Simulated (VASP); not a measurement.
Input for VASP

File KPOINTS:
```
Automatic mesh
0
Gamma
7 7 7
0 0 0
```

POSCAR:
```
TlCl
3.8744570
  0.9999998848   0.0000000000   0.0000000000
  0.0000000000   0.9999998848   0.0000000000
  0.0000000000   0.0000000000   0.9999998848
Tl Cl
1 1
direct
  0.0000000000   0.0000000000   0.0000000000
  0.5000000000   0.5000000000   0.5000000000
```

**INCAR**
```
SYSTEM=TlCl
PREC=Accurate; ENCUT=520; LREAL=.FALSE.
LASPH=.TRUE.
EDIFF=1E-7; NELM=100; ALGO=Normal
LMAXMIX=4; LMIXTAU=.TRUE.
ISMEAR=0; SIGMA=0.05
METAGGA=R2SCAN
ISIF=2
LWAVE=.FALSE.; LCHARG=.FALSE.
```

POTCAR, in this order: Tl_d Cl (PBE.64 set). Program: vasp_std.

Translate this r2SCAN calculation to the unnamed code.

One equivalent input (not run):
Unnamed-code input:
```yaml
crystal:
  lattice:
    - [3.8744566, 0.0000000, 0.0000000]
    - [0.0000000, 3.8744566, 0.0000000]
    - [0.0000000, 0.0000000, 3.8744566]
  atoms:
    - { symbol: Tl, position: [0.0000000, 0.0000000, 0.0000000] }
    - { symbol: Cl, position: [0.5000000, 0.5000000, 0.5000000] }
kpoints:
  mp_grid: { grid: [7, 7, 7] }
hamiltonian:
  xc: r2scan
  pseudopotentials: { kind: paw }
scf:
  occupations: { method: gaussian, width: 0.05 }
  max_iter: 100
output: { forces: true, stress: true, eigenvalues: true }
```
The two are equivalent in intent, not identical: each code has its own PAW files, so the cut-off isn't converted (ENCUT is set for VASP's; basis.ecutwfc is left out, and the unnamed code then takes the one that its files recommend); the unnamed code stops its SCF on the density residual and VASP on the energy change (EDIFF).

The compound is TlCl in the CsCl type structure. This cell is one point of a volume scan, at 1.03 of the reference volume.
